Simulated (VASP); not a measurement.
VASP runs on TaC (space group Fm-3m) share one base input (PBE GGA, plane waves, VASP's PBE PAW potentials (set 64)) and change the settings named in each case.

INCAR:
```
SYSTEM = TaC
PREC = Accurate
ENCUT = 400
EDIFF = 1E-6
NELM = 100
ALGO = Normal
LREAL = .FALSE.
LASPH = .TRUE.
ISMEAR = 0
SIGMA = 0.05
GGA = PE
LMAXMIX = 6
LWAVE = .FALSE.
LCHARG = .FALSE.
ISIF = 2
```

**KPOINTS**
```
Automatic mesh
0
Gamma
9 9 9
0 0 0
```

**POSCAR**
```
TaC
3.1592120
  0.0000000000   0.7071067089   0.7071067089
  0.7071067089   0.0000000000   0.7071067089
  0.7071067089   0.7071067089   0.0000000000
Ta C
1 1
direct
  0.0000000000   0.0000000000   0.0000000000
  0.5000000000   0.5000000000   0.5000000000
```

POTCAR, in this order: Ta_pv C (PBE.64 set). Program: vasp_std.

```csv
change,E(σ→0) (eV/atom),pressure (GPa),−TS (eV)
base run,-11.0972,1.58,-0.0017
GGA = PS,-11.7536,-6.30,-0.0021
"GGA_COMPAT = .FALSE., LNONCOLLINEAR = .TRUE., LSORBIT = .TRUE., MAGMOM = 0.0 0.0 0.0 0.0 0.0 0.0, program vasp_ncl",-11.4234,1.93,-0.0022
KPOINTS 2×2×2 Γ-centred mesh,-10.3750,11.74,-0.0096
```
 Energies of different potentials or functionals have different zeros. At this cut-off the stress carries a Pulay error, which pulls relaxed volumes low.

The structure comes from a computed database's TaC entry (Fm-3m); how it stands against other phases isn't given here. The cell was not relaxed at this level, and it may have been scaled. The electron count is odd and the run is not spin-polarised, which forces a metal.
